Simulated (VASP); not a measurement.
Method: PBEsol GGA, VASP's PBE PAW potentials (set 64) (plane waves; VASP 6.6.1). For the alloy's cell: Settings: 400 eV cut-off, 4×4×8 Γ-centred mesh, tetrahedra with Blöchl corrections, potentials Zn Se Cd.

```
end member          E (eV/atom)  V (Å³/atom)  gap (eV)
------------------  -----------  -----------  --------
CdSe (zinc blende)      -3.0875        28.09      0.48
ZnSe (zinc blende)      -3.3859        22.36      1.24
```

An ordered cell with a fraction 0.75 of the second end member relaxes to

```yaml
crystal:
  lattice:
    - [-0.00780, 5.74337, 5.75707]
    - [5.74337, -0.00780, 5.75707]
    - [2.86779, 2.86779, 0.00000]
  atoms:
    - { symbol: Zn, position: [0.00067, 0.00067, 0.99866] }
    - { symbol: Zn, position: [0.00200, 0.49816, 0.99984] }
    - { symbol: Zn, position: [0.49816, 0.00200, 0.99984] }
    - { symbol: Se, position: [0.12520, 0.12520, 0.24960] }
    - { symbol: Se, position: [0.10776, 0.63078, 0.26146] }
    - { symbol: Se, position: [0.63078, 0.10776, 0.26146] }
    - { symbol: Se, position: [0.63721, 0.63721, 0.22558] }
    - { symbol: Cd, position: [0.49821, 0.49821, 0.00358] }
```

**Question.** Estimate the mixing energy, the deviation from a linear volume and the gap.

**Answer.** Its energy is -3.2938 eV/atom, so the mixing energy is 18 meV/atom. The volume of 23.74 Å³/atom lies -0.2 % from the linear mean. The gap is 0.87 eV against a linear mean of 1.05 eV, a bowing parameter of 1.0 eV for this ordering.
